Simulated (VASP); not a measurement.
Method: RPBE GGA, VASP's PBE PAW potentials (set 64) (plane waves; VASP).

A VASP calculation is set up with these files.

File KPOINTS:
```
k-points along high-symmetry lines
8
Line-mode
Reciprocal
  0.000000   0.000000   0.000000 ! GAMMA
 -0.500000   0.500000   0.000000 ! Y

 -0.500000   0.500000   0.000000 ! Y
 -0.337048   0.662952   0.000000 ! C_0

  0.337048   0.337048   0.000000 ! SIGMA_0
  0.000000   0.000000   0.000000 ! GAMMA

  0.000000   0.000000   0.000000 ! GAMMA
  0.000000   0.000000   0.500000 ! Z

  0.000000   0.000000   0.500000 ! Z
  0.337048   0.337048   0.500000 ! A_0

 -0.337048   0.662952   0.500000 ! E_0
 -0.500000   0.500000   0.500000 ! T

 -0.500000   0.500000   0.500000 ! T
 -0.500000   0.500000   0.000000 ! Y

  0.000000   0.000000   0.000000 ! GAMMA
 -0.000000   0.500000   0.000000 ! S

 -0.000000   0.500000   0.000000 ! S
 -0.000000   0.500000   0.500000 ! R

 -0.000000   0.500000   0.500000 ! R
  0.000000   0.000000   0.500000 ! Z

  0.000000   0.000000   0.500000 ! Z
 -0.500000   0.500000   0.500000 ! T
```

**INCAR**
```
SYSTEM=Ga
PREC=Accurate; ENCUT=520; LREAL=.FALSE.
LASPH=.TRUE.; ICHARG=11
EDIFF=1E-7; NELM=100; ALGO=Normal
LMAXMIX=4
ISMEAR=0; SIGMA=0.05
GGA=RP
LWAVE=.FALSE.; LCHARG=.FALSE.; LORBIT=11
```

**POSCAR**
```
Ga
1
    2.2872761061    -3.9436121107     0.0000000000
    2.2872761061     3.9436121107    -0.0000000000
    0.0000000000     0.0000000000     4.6884276961
Ga
4
Direct
  0.1555877866   0.8444122134   0.9195688802
  0.3444122134   0.6555877866   0.4195688802
  0.6555877866   0.3444122134   0.5804311198
  0.8444122134   0.1555877866   0.0804311198
```

POTCAR, in this order: Ga_d (PBE.64 set). Program: vasp_std. Read from the step before: CHGCAR.

The run wrote:

### OSZICAR
```
       N       E                     dE             d eps       ncg     rms          rms(c)
DAV:   1     0.355360382109E+03    0.35536E+03   -0.26556E+04  5561   0.311E+03
DAV:   2     0.324610773601E+02   -0.32290E+03   -0.31793E+03  5638   0.566E+02
DAV:   3    -0.716826415963E+01   -0.39629E+02   -0.38933E+02  6156   0.151E+02
DAV:   4    -0.839546148757E+01   -0.12272E+01   -0.12055E+01  6227   0.297E+01
DAV:   5    -0.842017183865E+01   -0.24710E-01   -0.24702E-01  6596   0.435E+00
DAV:   6    -0.842149080014E+01   -0.13190E-02   -0.13189E-02  7921   0.904E-01
DAV:   7    -0.842150303353E+01   -0.12233E-04   -0.12234E-04  6847   0.875E-02
DAV:   8    -0.842150346287E+01   -0.42934E-06   -0.42895E-06  7930   0.158E-02
DAV:   9    -0.842150346718E+01   -0.43092E-08   -0.43888E-08  4241   0.171E-03
   1 F= -.84215035E+01 E0= -.84207384E+01  d E =-.153018E-02
```

### OUTCAR
```
 val. band max:        4.3383235342   @ k =  -0.1429   0.1429   0.5000

 cond. band min:       4.4140674954   @ k =   0.0481   0.0481   0.0000



 k-point     1 :       0.0000    0.0000    0.0000
  band No.  band energies     occupation
      1     -10.5600      2.00000
      2     -10.5472      2.00000
      3     -10.5158      2.00000
      4     -10.5056      2.00000
      5     -10.5029      2.00000
      6     -10.4735      2.00000
      7     -10.4252      2.00000
      8     -10.3855      2.00000
      9     -10.3520      2.00000
     10     -10.3469      2.00000
     11     -10.3367      2.00000
     12     -10.3364      2.00000
     13     -10.3203      2.00000
     14     -10.2977      2.00000
     15     -10.2751      2.00000
     16     -10.2294      2.00000
     17     -10.1885      2.00000
     18     -10.1882      2.00000
     19     -10.1613      2.00000
     20     -10.0970      2.00000
     21      -5.9769      2.00000
     22       0.2262      2.00000
     23       0.8462      2.00000
     24       2.8487      2.00000
     25       3.0527      2.00000
     26       3.8173      2.00000
     27       5.2605      0.00000
     28       5.5381      0.00000
     29       5.7426      0.00000
     30       9.2883      0.00000
     31       9.5387      0.00000

 k-point     2 :      -0.0714    0.0714    0.0000
  band No.  band energies     occupation
      1     -10.5622      2.00000
      2     -10.5453      2.00000
      3     -10.5135      2.00000
      4     -10.5108      2.00000
      5     -10.5019      2.00000
      6     -10.4751      2.00000
      7     -10.4291      2.00000
      8     -10.3883      2.00000
      9     -10.3660      2.00000
     10     -10.3613      2.00000
     11     -10.3200      2.00000
     12     -10.3165      2.00000
     13     -10.3155      2.00000
     14     -10.3000      2.00000
     15     -10.2683      2.00000
     16     -10.2324      2.00000
     17     -10.1896      2.00000
     18     -10.1887      2.00000
...
```

The density is held fixed in this step, so its total energy and stress have no physical meaning.

The crystal is Ga in the alpha structure, and it is a metal in this calculation: the lines "val. band max" and "cond. band min" don't mark a band gap. It was relaxed first, which changed the volume by +8 %.
